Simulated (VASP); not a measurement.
**SrCo2P2: convergence with the SCF solver and k-mesh**

How sensitive are energy, pressure and forces of SrCo2P2 to the SCF solver and k-mesh? The series runs use r2SCAN. The SCF solver tried: ALGO = Normal; ALGO = Fast; ALGO = VeryFast; ALGO = All; ALGO = Damped; AMIX = 0.1, BMIX = 0.01; AMIX = 0.8; IMIX = 1, AMIX = 0.2. The k-mesh tried: 2 2 2; 3 3 3; 4 4 4; 5 5 5; 7 7 7; 9 9 9; 11 11 11. The start is a cell from a database of measured crystal structures.

Method: r2SCAN, spin-polarised from a ferromagnetic start; plane waves and PAW (Sr_sv, Co, P), in VASP 6.6.1.

### Step 1. The structure

Symmetry: I4/mmm, No. 139, tetragonal system. Conventional cell: a = 3.794 Å, b = 3.794 Å, c = 11.610 Å, α = 90.00°, β = 90.00°, γ = 90.00°. Sr has 8 P at 3.18 Å and 8 Co at 3.47 Å nearest. Co has 4 P at 2.24 Å and 4 Co at 2.68 Å and 4 Sr at 3.47 Å nearest. Nearest to P lie 4 Co at 2.24 Å and 4 Sr at 3.18 Å. Farther neighbours are not listed.

### Step 2. SCF solver: ALGO = Normal

All solvers should reach one answer; they differ in cycles and robustness. r2SCAN adds the kinetic-energy density, costs more than a GGA and is run with LASPH.

Contents of INCAR:

```
SYSTEM = SrCo2P2
PREC = Accurate
ENCUT = 400
EDIFF = 1E-06
NELM = 100
ISMEAR = -1
SIGMA = 0.05
LREAL = .FALSE.
ALGO = Normal
METAGGA = R2SCAN
LASPH = .TRUE.
NBANDS = 30
ISPIN = 2
MAGMOM = 0 2 2 0 0
LMAXMIX = 4
LORBIT = 11
LWAVE = .FALSE.
LCHARG = .FALSE.
KPAR = 4
ISIF = 2
```

Contents of POSCAR:

```
SrCo2P2
1.0
    0.0000000000     -3.7940000000      0.0000000000
   -3.7940000000      0.0000000000      0.0000000000
    1.8970000000     -1.8970000000     -5.8050000000
Sr Co P
1 2 2
Direct
    0.0000000000      0.0000000000      0.0000000000
    0.7500000000      0.7500000000      0.5000000000
    0.2500000000      0.2500000000      0.5000000000
    0.3525000000      0.6475000000      0.2950000000
    0.6475000000      0.3525000000      0.7050000000
```

Contents of KPOINTS:

```
Automatic mesh
0
Gamma
7 7 7
0 0 0
```

The projector-augmented-wave data sets are Sr_sv, Co and P (PBE family, release 64).

The run is started by

```
mpirun -np 4 vasp_std
```

Log:

```text
[banner, memory and clock lines left out]
running    4 mpi-ranks, on    1 nodes
 distrk:  each k-point on    1 cores,    4 groups
 distr:  one band on    1 cores,    1 groups

 POSCAR found type information on POSCAR SrCoP
 POSCAR found :  3 types and       5 ions
|                                                                             |
|               ----> ADVICE to this user running VASP <----                  |
|                                                                             |
|     You enforced a specific xc type in the INCAR file but a different       |
|     [... a line on the potential file left out ...]
|     I HOPE YOU KNOW WHAT YOU ARE DOING!                                     |
|                                                                             |

 LDA part: xc-table for (None), standard interpolation
 POSCAR, INCAR and KPOINTS ok, starting setup
 FFT: planning ... GRIDC
 FFT: planning ... GRID_SOFT
 FFT: planning ... GRID
 WAVECAR not read
 entering main loop
       N       E                     dE             d eps       ncg     rms          rms(c)
DAV:   1     0.205694861362E+03    0.20569E+03   -0.14566E+04  4800   0.113E+03
DAV:   2    -0.556741402174E+02   -0.26137E+03   -0.24736E+03  4986   0.285E+02
DAV:   3    -0.749919247202E+02   -0.19318E+02   -0.18694E+02  5886   0.879E+01
DAV:   4    -0.759016704992E+02   -0.90975E+00   -0.89985E+00  8306   0.168E+01
DAV:   5    -0.759196152450E+02   -0.17945E-01   -0.17933E-01  6250   0.193E+00    0.320E+01
DAV:   6    -0.843231431489E+02   -0.84035E+01   -0.11941E+02  6106   0.149E+02    0.479E+01
DAV:   7    -0.634665517614E+02    0.20857E+02   -0.41325E+01  6016   0.939E+01    0.109E+01
DAV:   8    -0.636808356150E+02   -0.21428E+00   -0.82311E+00  7512   0.260E+01    0.671E+00
DAV:   9    -0.636985842843E+02   -0.17749E-01   -0.84099E-01  6882   0.735E+00    0.387E+00
DAV:  10    -0.636998490549E+02   -0.12648E-02   -0.10535E-01  6918   0.214E+00    0.258E+00
DAV:  11    -0.637022167068E+02   -0.23677E-02   -0.86291E-03  6726   0.607E-01    0.180E+00
DAV:  12    -0.637050181466E+02   -0.28014E-02   -0.11280E-02  6768   0.105E+00    0.395E-01
DAV:  13    -0.637057648641E+02   -0.74672E-03   -0.27627E-03  6900   0.326E-01    0.217E-01
DAV:  14    -0.637057406639E+02    0.24200E-04   -0.19687E-04  6976   0.121E-01    0.123E-01
DAV:  15    -0.637056932239E+02    0.47440E-04   -0.14862E-04  6928   0.937E-02    0.561E-02
DAV:  16    -0.637056989041E+02   -0.56802E-05   -0.46893E-05  6034   0.415E-02    0.351E-02
DAV:  17    -0.637057006452E+02   -0.17411E-05   -0.45650E-06  6438   0.188E-02    0.125E-02
DAV:  18    -0.637057011025E+02   -0.45721E-06   -0.68324E-07  3192   0.629E-03
   1 F= -.63705701E+02 E0= -.63695584E+02  d E =-.202346E-01  mag=     1.0615
```

Elapsed: 2.3 min, on 4 MPI ranks of Intel Xeon Platinum 8124M at 3.00GHz (Skylake/Cascade Lake), shared host; peak memory 1.1 GiB; 9.2 min of CPU time.

The logs omit lines about the potential files and the build; timing stands in the text.

From OUTCAR (step 2):

```text
ion  position               nearest neighbor table
   1  0.000  0.000  0.000-   5 3.18   4 3.18   4 3.18   5 3.18   5 3.18   4 3.18   4 3.18   5 3.18
                             2 3.47   2 3.47   3 3.47   2 3.47   3 3.47   3 3.47   3 3.47   2 3.47
   2  0.750  0.750  0.500-   4 2.24   5 2.24   4 2.24   5 2.24   3 2.68   3 2.68   3 2.68   3 2.68
                             1 3.47   1 3.47   1 3.47   1 3.47
   3  0.250  0.250  0.500-   4 2.24   5 2.24   4 2.24   5 2.24   2 2.68   2 2.68   2 2.68   2 2.68
                             1 3.47   1 3.47   1 3.47   1 3.47
   4  0.352  0.648  0.295-   3 2.24   2 2.24   3 2.24   2 2.24   1 3.18   1 3.18   1 3.18   1 3.18

  LATTYP: Found a body centered tetragonal cell.
 ALAT       =     3.7940000000
 C/A-ratio  =     3.0600948867

 Subroutine GETGRP returns: Found 16 space group operations
 (whereof 16 operations were pure point group operations)

The static configuration has the point symmetry D_4h.

 Found     40 irreducible k-points:

   k-points           NKPTS =     40   k-points in BZ     NKDIM =     40   number of bands    NBANDS=     30

   dimension x,y,z NGX =    28 NGY =   28 NGZ =   42
   dimension x,y,z NGXF=    56 NGYF=   56 NGZF=   84

   ENCUT  =  400.0 eV  29.40 Ry    5.42 a.u.   6.19  6.19 10.43*2*pi/ulx,y,z

   NELECT =      38.0000    total number of electrons

 k-points in reciprocal lattice and weights: Automatic mesh
   0.00000000  0.00000000  0.00000000       0.003
   0.14285714  0.00000000  0.00000000       0.023
   0.28571429  0.00000000  0.00000000       0.023
   0.42857143  0.00000000 -0.00000000       0.023
   0.14285714  0.14285714  0.00000000       0.012
   0.28571429  0.14285714 -0.00000000       0.047
   0.42857143  0.14285714 -0.00000000       0.047
  -0.42857143  0.14285714  0.00000000       0.047
  -0.28571429  0.14285714  0.00000000       0.047
[...]
0.00000000  0.00000000  0.42857143       0.006
  -0.14285714  0.00000000  0.42857143       0.012

 average (electrostatic) potential at core
       1 -38.7643       2 -86.1315       3 -86.1315       4 -84.5239       5 -84.5239

 E-fermi :   7.1175

 spin component 1
 k-point     1 :       0.0000    0.0000    0.0000
  band No.  band energies     occupation
    ...
     15       5.4212      1.00000
     16       5.9674      1.00000
     17       6.2063      1.00000
     18       6.3276      1.00000
     19       6.3276      1.00000
     20       8.1367      0.00000
     21       9.1941      0.00000
     22       9.1942      0.00000
     23      10.1064      0.00000
     24      11.1474      0.00000
    ...

 k-point     2 :       0.1429    0.0000    0.0000
  band No.  band energies     occupation
    ...
     15       5.4672      1.00000
     16       5.8512      1.00000
     17       5.8711      1.00000
     18       6.0593      1.00000
     19       6.7259      0.99960
     20       7.6376      0.00003
     21       8.9352      0.00000
     22       9.4766      0.00000
     23       9.7627      0.00000
     24      11.5467      0.00000
    ...

 k-point     3 :       0.2857    0.0000    0.0000
  band No.  band energies     occupation
    ...
     15       5.4415      1.00000
     16       5.4697      1.00000
     17       5.5395      1.00000
     18       5.7754      1.00000
     19       7.0886      0.64052
     20       7.2985      0.02607
     21       8.5153      0.00000
     22       8.9868      0.00000
     23      10.3441      0.00000
     24      11.3466      0.00000
    ...

 k-point     4 :       0.4286    0.0000   -0.0000
  band No.  band energies     occupation
    ...
     14       4.9364      1.00000
     15       5.0091      1.00000
     16       5.1519      1.00000
     17       5.3577      1.00000
     18       5.6288      1.00000
     19       7.3267      0.01502
     20       7.6694      0.00002
     21       8.1422      0.00000
     22       8.4963      0.00000
     23      10.3458      0.00000
    ...

 k-point     5 :       0.1429    0.1429    0.0000
  band No.  band energies     occupation
    ...
     15       5.4436      1.00000
     16       5.7392      1.00000
     17       5.7653      1.00000
     18       5.9716      1.00000
     19       6.6477      0.99992
     20       7.5044      0.00044
     21       8.1661      0.00000
     22       9.6180      0.00000
     23      10.3256      0.00000
     24      11.6235      0.00000
    ...

 k-point     6 :       0.2857    0.1429   -0.0000
  band No.  band energies     occupation
    ...
     16       5.5241      1.00000
     17       5.5604      1.00000
     18       5.6532      1.00000
     19       6.9491      0.96670
     20       7.0012      0.91105
     21       7.9246      0.00000
     22       8.9854      0.00000
     23      10.8222      0.00000
     24      11.7259      0.00000
     25      12.0040      0.00000
    ...

  Total       -2.0786080     -2.0786080     -2.4961061      0.0000000      0.0000000     -0.0000000
  in kB      -39.8553192    -39.8553192    -47.8604462      0.0000000      0.0000000     -0.0000000
  external PRESSURE =     -42.5236949 kB  Pullay stress =       0.0000000 kB

  energy-cutoff  :      400.00
  volume of cell :       83.56
      direct lattice vectors                 reciprocal lattice vectors
     0.000000000 -3.794000000  0.000000000     0.000000000 -0.263574064  0.086132644
    -3.794000000  0.000000000  0.000000000    -0.263574064  0.000000000 -0.086132644
     1.897000000 -1.897000000 -5.805000000     0.000000000  0.000000000 -0.172265289

 POSITION                                       TOTAL-FORCE (eV/Angst)
 -----------------------------------------------------------------------------------
      0.00000      0.00000      0.00000        -0.000000     -0.000000      0.000000
     -1.89700     -3.79400     -2.90250         0.000000     -0.000000     -0.000000
      0.00000     -1.89700     -2.90250        -0.000000      0.000000      0.000000
     -1.89700     -1.89700     -1.71248         0.000000     -0.000000     -1.188983
      0.00000     -3.79400     -4.09252        -0.000000      0.000000      1.188983
 -----------------------------------------------------------------------------------
    total drift:                               -0.000000     -0.000000     -0.000000

  FREE ENERGIE OF THE ION-ELECTRON SYSTEM (eV)
  ---------------------------------------------------
  free  energy   TOTEN  =       -63.7057011025 eV

  energy  without entropy=      -63.6854665515  energy(sigma->0) =      -63.69558383

 total charge
# of ion       s       p       d       tot
------------------------------------------
    1        2.006   5.868   0.235   8.108
    2        0.459   0.574   7.458   8.491
    3        0.459   0.574   7.458   8.491
    4        1.020   1.484   0.000   2.504
    5        1.020   1.484   0.000   2.504
--------------------------------------------------
tot          4.965   9.983  15.150  30.098

 magnetization (x)
# of ion       s       p       d       tot
------------------------------------------
    1        0.001   0.001   0.006   0.008
    2        0.007  -0.007   0.540   0.540
    3        0.007  -0.007   0.540   0.540
    4        0.002   0.002   0.000   0.004
    5        0.002   0.002   0.000   0.004
--------------------------------------------------
tot          0.020  -0.008   1.085   1.097

[... 6 further parts left out ...]
```

The magnetic state follows from one typed start and may not be the lowest. The PAW data sets were made with PBE, which is usual practice but a small mismatch for other functionals.

This step gave:

| Property | Result |
| --- | --- |
| SCF cycles | 18 |
| electrons | 38 |
| bands | 30 |
| irreducible k-points | 40 |
| symmetry operations | 16 |
| free energy (TOTEN) | -63.7057 eV |
| energy at zero smearing | -63.6956 eV |
| Fermi energy | 7.117 eV |
| pressure | -4.252 GPa |
| moment of the cell, from the last line of the log | 1.062 μB |
| metallic | yes |

Spin moment in the PAW sphere by atom:

```tsv
atom	spin moment in the PAW sphere (μB)
Sr1	0.008
Co2	0.540
Co3	0.540
P4	0.004
P5	0.004
```

The series starts at -12.7391 eV an atom and -4.25 GPa, after 18 cycles in 2.3 min.

### Step 3. SCF solver: ALGO = Fast

Changes to INCAR since step 2:

```diff
@@ -8,3 +8,3 @@
 LREAL = .FALSE.
-ALGO = Normal
+ALGO = Fast
 METAGGA = R2SCAN
```

POSCAR is that of step 2.

KPOINTS is that of step 2.

The run is started by

```
mpirun -np 4 vasp_std
```

Log:

```text
[banner, memory and clock lines left out]
running    4 mpi-ranks, on    1 nodes
[...]
[... a notice as in an earlier step ...]

 LDA part: xc-table for (None), standard interpolation
 POSCAR, INCAR and KPOINTS ok, starting setup
[...]
entering main loop
       N       E                     dE             d eps       ncg     rms          rms(c)
[... 5 cycles as in an earlier step ...]
RMM:   6    -0.845454616342E+02   -0.86258E+01   -0.12060E+02  6114   0.947E+01    0.496E+01
RMM:   7    -0.638754441959E+02    0.20670E+02   -0.29764E+01  5160   0.455E+01    0.942E+00
RMM:   8    -0.636102927362E+02    0.26515E+00   -0.29692E+00  5689   0.125E+01    0.604E+00
RMM:   9    -0.637142023892E+02   -0.10391E+00   -0.90076E-01  6154   0.448E+00    0.311E+00
[...]
RMM:  15    -0.637056013957E+02   -0.59878E-04   -0.68901E-04  8138   0.114E-01    0.472E-02
RMM:  16    -0.637056635071E+02   -0.62111E-04   -0.28430E-04  8352   0.701E-02    0.238E-02
RMM:  17    -0.637056848200E+02   -0.21313E-04   -0.13257E-04  8282   0.440E-02    0.123E-02
WARNING in EDDRMM: call to ZHEGV failed, returncode =   6  3     14
RMM:  18    -0.637056940691E+02   -0.92491E-05   -0.60022E-05  7766   0.282E-02    0.841E-03
RMM:  19    -0.637056980471E+02   -0.39779E-05   -0.28665E-05  6486   0.187E-02    0.376E-03
WARNING in EDDRMM: call to ZHEGV failed, returncode =   6  3     18
WARNING in EDDRMM: call to ZHEGV failed, returncode =   8  4     24
RMM:  20    -0.637056998408E+02   -0.17937E-05   -0.14081E-05  5790   0.134E-02    0.166E-03
RMM:  21    -0.637057007934E+02   -0.95252E-06   -0.71284E-06  4966   0.943E-03
   1 F= -.63705701E+02 E0= -.63695579E+02  d E =-.202430E-01  mag=     1.0604
```

Run time: 3.7 min. Hardware: 4 MPI ranks; peak memory 1.1 GiB; 15 min of CPU time.

From OUTCAR (step 3):

```text
  Total       -2.1040899     -2.1040899     -2.5250291      0.0000000      0.0000000      0.0000000
  in kB      -40.3439113    -40.3439113    -48.4150179      0.0000000      0.0000000      0.0000000
  external PRESSURE =     -43.0342801 kB  Pullay stress =       0.0000000 kB

 POSITION                                       TOTAL-FORCE (eV/Angst)
 -----------------------------------------------------------------------------------
      0.00000      0.00000      0.00000         0.000000      0.000000     -0.000000
     -1.89700     -3.79400     -2.90250        -0.000000     -0.000000     -0.000000
      0.00000     -1.89700     -2.90250         0.000000      0.000000     -0.000000
     -1.89700     -1.89700     -1.71248        -0.000000      0.000000     -1.189169
      0.00000     -3.79400     -4.09252         0.000000     -0.000000      1.189169
 -----------------------------------------------------------------------------------
    total drift:                               -0.000000     -0.000000     -0.000000

  FREE ENERGIE OF THE ION-ELECTRON SYSTEM (eV)
  ---------------------------------------------------
  free  energy   TOTEN  =       -63.7057007934 eV

  energy  without entropy=      -63.6854577789  energy(sigma->0) =      -63.69557929

 magnetization (x)
# of ion       s       p       d       tot
------------------------------------------
    1        0.001   0.001   0.006   0.008
    2        0.007  -0.007   0.539   0.540
    3        0.007  -0.007   0.539   0.540
    4        0.002   0.002   0.000   0.004
    5        0.002   0.002   0.000   0.004
--------------------------------------------------
tot          0.020  -0.008   1.084   1.096

[... 2 parts as in an earlier step ...]

[... 1 further part left out ...]
[key lines of the parts left out:]
E-fermi :   7.1176
```

Against the first of the series the energy stays within 0.01 meV an atom; the pressure moves by -0.05 GPa, after 21 cycles in 3.7 min.

### Step 4. SCF solver: ALGO = VeryFast

Changes to INCAR since step 3:

```diff
@@ -8,3 +8,3 @@
 LREAL = .FALSE.
-ALGO = Fast
+ALGO = VeryFast
 METAGGA = R2SCAN
```

POSCAR is that of step 3.

KPOINTS is that of step 3.

The run is started by

```
mpirun -np 4 vasp_std
```

Log:

```text
[... set-up lines as in an earlier step ...]
 entering main loop
       N       E                     dE             d eps       ncg     rms          rms(c)
RMM:   1     0.182407712474E+03    0.18241E+03   -0.11383E+04  2400   0.953E+02
RMM:   2    -0.343743880798E+02   -0.21678E+03   -0.23683E+03  2400   0.233E+02
RMM:   3    -0.600608823289E+02   -0.25686E+02   -0.33058E+02  2400   0.112E+02
RMM:   4    -0.706159757933E+02   -0.10555E+02   -0.72690E+01  2400   0.778E+01
[...]
RMM:  21    -0.637054220199E+02   -0.21894E-03   -0.20065E-03  8844   0.201E-01    0.796E-02
RMM:  22    -0.637055335686E+02   -0.11155E-03   -0.82868E-04  9122   0.123E-01    0.402E-02
RMM:  23    -0.637056006597E+02   -0.67091E-04   -0.43471E-04  9124   0.842E-02    0.192E-02
WARNING in EDDRMM: call to ZHEGV failed, returncode =   8  4     18
RMM:  24    -0.637056367243E+02   -0.36065E-04   -0.25204E-04  9026   0.609E-02    0.103E-02
RMM:  25    -0.637056566265E+02   -0.19902E-04   -0.15227E-04  8706   0.441E-02    0.647E-03
RMM:  26    -0.637056698745E+02   -0.13248E-04   -0.10009E-04  8159   0.341E-02    0.332E-03
RMM:  27    -0.637056786037E+02   -0.87292E-05   -0.68290E-05  7101   0.261E-02    0.163E-03
RMM:  28    -0.637056846960E+02   -0.60923E-05   -0.47430E-05  6223   0.205E-02    0.972E-04
WARNING in EDDRMM: call to ZHEGV failed, returncode =   6  3     23
RMM:  29    -0.637056892690E+02   -0.45730E-05   -0.35917E-05  5519   0.165E-02    0.652E-04
RMM:  30    -0.637056924793E+02   -0.32103E-05   -0.26101E-05  5046   0.137E-02    0.358E-04
RMM:  31    -0.637056947672E+02   -0.22878E-05   -0.18171E-05  4654   0.116E-02    0.260E-04
RMM:  32    -0.637056965078E+02   -0.17406E-05   -0.13660E-05  4363   0.975E-03    0.108E-04
RMM:  33    -0.637056978505E+02   -0.13427E-05   -0.10642E-05  4043   0.814E-03    0.893E-05
RMM:  34    -0.637056988131E+02   -0.96262E-06   -0.77601E-06  3751   0.672E-03
   1 F= -.63705699E+02 E0= -.63695577E+02  d E =-.202439E-01  mag=     1.0604
```

Wall time 6.1 min (4 MPI ranks); peak memory 1.1 GiB; 24 min of CPU time.

From OUTCAR (step 4):

```text
  Total       -2.1102323     -2.1102323     -2.5318317      0.0000000      0.0000000      0.0000000
  in kB      -40.4616863    -40.4616863    -48.5454504      0.0000000      0.0000000      0.0000000
  external PRESSURE =     -43.1562744 kB  Pullay stress =       0.0000000 kB

 POSITION                                       TOTAL-FORCE (eV/Angst)
 -----------------------------------------------------------------------------------
      0.00000      0.00000      0.00000        -0.000000     -0.000000      0.000000
     -1.89700     -3.79400     -2.90250        -0.000000      0.000000      0.000000
      0.00000     -1.89700     -2.90250         0.000000     -0.000000      0.000000
     -1.89700     -1.89700     -1.71248        -0.000000      0.000000     -1.189170
      0.00000     -3.79400     -4.09252         0.000000     -0.000000      1.189170
 -----------------------------------------------------------------------------------
    total drift:                               -0.000000     -0.000000     -0.000000

  FREE ENERGIE OF THE ION-ELECTRON SYSTEM (eV)
  ---------------------------------------------------
  free  energy   TOTEN  =       -63.7056988131 eV

  energy  without entropy=      -63.6854549387  energy(sigma->0) =      -63.69557688

[... 3 parts as in an earlier step ...]

[... 1 further part left out ...]
[key lines of the parts left out:]
E-fermi :   7.1177
```

Against the first of the series the energy stays within 0.01 meV an atom; the pressure moves by -0.06 GPa, after 34 cycles in 6.1 min.

[end of part 1 of 4]

[Lines on the potential files, build, host, timing and source positions are cut from VASP's logs without a mark.]

[Logs are printed without paths, hosts, clocks, repeated set-up lines and the standing remarks that a program may print on its own settings, such as how far it seeks lower states.]

[Hosts, paths, dates, database ids (printed as entryN), source tags and the programs' standing remarks are cut or masked in the printed files.]

[A measured line is paired with the nearest computed mode of its activity, which favours agreement.]

[In band tables of VASP the shares of atoms and orbitals are scaled to a sum of 1 inside the atoms' spheres.]
